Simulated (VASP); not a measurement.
Input for VASP

### POSCAR
```
DyN
1
    3.8183840000     0.0000000000     0.0000000000
    0.0000000000     3.8183840000     0.0000000000
    0.0000000000     0.0000000000     4.8114820000
Dy N
2 2
Direct
  0.5000000000   0.0000000000   0.2368000000
  0.0000000000   0.5000000000   0.7632000000
  0.0000000000   0.0000000000   0.0000000000
  0.5000000000   0.5000000000   0.0000000000
```

KPOINTS:
```
Automatic mesh
0
Gamma
5 5 4
0 0 0
```

**INCAR**
```
SYSTEM = DyN
PREC = Accurate
ENCUT = 520
EDIFF = 1E-6
NELM = 100
ALGO = Normal
LREAL = .FALSE.
LASPH = .TRUE.
ISMEAR = 1
SIGMA = 0.3
GGA = PE
LMAXMIX = 6
LWAVE = .FALSE.
LCHARG = .FALSE.
ISIF = 2
```

POTCAR, in this order: Dy_3 N (PBE.64 set). Program: vasp_std.

### Question
What happens when VASP runs on this input?

### Answer
The run ends without an error. PBE makes this cell a metal on this mesh, so Methfessel-Paxton smearing is no mistake in itself, but the width of 0.3 eV is large and shifts the results a little. Against a run with Gaussian smearing of 0.05 eV on the same mesh, the energy per atom (σ→0) decreases by 0.001 eV/atom; the pressure drops by 0.09 GPa; the largest force increases by 0.040 eV/Å.

standard output:
```
 POSCAR found type information on POSCAR DyN
 POSCAR found :  2 types and       4 ions
 Reading from existing POTCAR
 Reading from existing POTCAR
 LDA part: xc-table for (Slater+PW92), standard interpolation
 POSCAR, INCAR and KPOINTS ok, starting setup
 WAVECAR not read
 entering main loop
       N       E                     dE             d eps       ncg     rms          rms(c)
DAV:   1     0.185002101343E+03    0.18500E+03   -0.13139E+04   648   0.147E+03
DAV:   2     0.649576329188E+01   -0.17851E+03   -0.17481E+03   672   0.443E+02
DAV:   3    -0.366826510355E+02   -0.43178E+02   -0.41235E+02   990   0.105E+02
DAV:   4    -0.386816251692E+02   -0.19990E+01   -0.19970E+01   792   0.265E+01
DAV:   5    -0.387302775879E+02   -0.48652E-01   -0.48564E-01   870   0.469E+00    0.461E+01
DAV:   6    -0.297544672102E+02    0.89758E+01   -0.84255E+01   824   0.515E+01    0.312E+01
DAV:   7    -0.291845580465E+02    0.56991E+00   -0.19518E+01   840   0.211E+01    0.185E+01
DAV:   8    -0.288417066858E+02    0.34285E+00   -0.76445E+00   822   0.122E+01    0.412E+00
DAV:   9    -0.286287667770E+02    0.21294E+00   -0.17336E+00   840   0.652E+00    0.691E-01
DAV:  10    -0.286305170698E+02   -0.17503E-02   -0.35148E-02   732   0.155E+00    0.582E-01
DAV:  11    -0.286300492055E+02    0.46786E-03   -0.24196E-02   876   0.760E-01    0.272E-01
DAV:  12    -0.286294982579E+02    0.55095E-03   -0.57993E-03   872   0.402E-01    0.684E-02
DAV:  13    -0.286294652844E+02    0.32973E-04   -0.19384E-04   698   0.107E-01    0.358E-02
DAV:  14    -0.286294548610E+02    0.10423E-04   -0.88341E-05   806   0.618E-02    0.132E-02
DAV:  15    -0.286294548557E+02    0.53344E-08   -0.24994E-05   852   0.320E-02    0.926E-03
DAV:  16    -0.286294544021E+02    0.45358E-06   -0.55231E-06   542   0.121E-02
   1 F= -.28629454E+02 E0= -.28637492E+02  d E =0.241138E-01
```

OUTCAR:
```
------------------------ aborting loop because EDIFF is reached ----------------------------------------
  FORCE on cell =-STRESS in cart. coord.  units (eV):
  Direction    XX          YY          ZZ          XY          YZ          ZX
  --------------------------------------------------------------------------------------
  Total        7.0618233      7.0618233     -4.1436160      0.0000000      0.0000000      0.0000000
  in kB      161.2832849    161.2832849    -94.6350508      0.0000000      0.0000000      0.0000000
  external PRESSURE =      75.9771730 kB  Pullay stress =       0.0000000 kB
  volume of cell :       70.15
      direct lattice vectors                 reciprocal lattice vectors
     3.818384000  0.000000000  0.000000000     0.261890894  0.000000000  0.000000000
     0.000000000  3.818384000  0.000000000     0.000000000  0.261890894  0.000000000
     0.000000000  0.000000000  4.811482000     0.000000000  0.000000000  0.207836172
 POSITION                                       TOTAL-FORCE (eV/Angst)
 -----------------------------------------------------------------------------------
      1.90919      0.00000      1.13936        -0.000000     -0.000000     -2.049544
      0.00000      1.90919      3.67212         0.000000      0.000000      2.049544
      0.00000      0.00000      0.00000        -0.000000      0.000000      0.000000
      1.90919      1.90919      0.00000        -0.000000     -0.000000      0.000000
 -----------------------------------------------------------------------------------
    total drift:                                0.000000      0.000000     -0.000000
  FREE ENERGIE OF THE ION-ELECTRON SYSTEM (eV)
  ---------------------------------------------------
  free  energy   TOTEN  =       -28.6294544021 eV

  energy  without entropy=      -28.6535682287  energy(sigma->0) =      -28.63749234
```
(Selected blocks of OUTCAR.)

For the narrower smearing, set ISMEAR = 0, set SIGMA = 0.05.

That run (PBE GGA, plane waves, VASP's PBE PAW potentials (set 64)) converges, and its OSZICAR ends with
```
   1 F= -.28633791E+02 E0= -.28632105E+02  d E =-.337212E-02
```

The structure was generated: DyN was put into the litharge type (P4/nmm), which need not be its known phase. The cell was not relaxed at this level. The 4f electrons are frozen in the core of the lanthanide potential, so 4f levels, which can set the real gap, and their magnetism are missing.
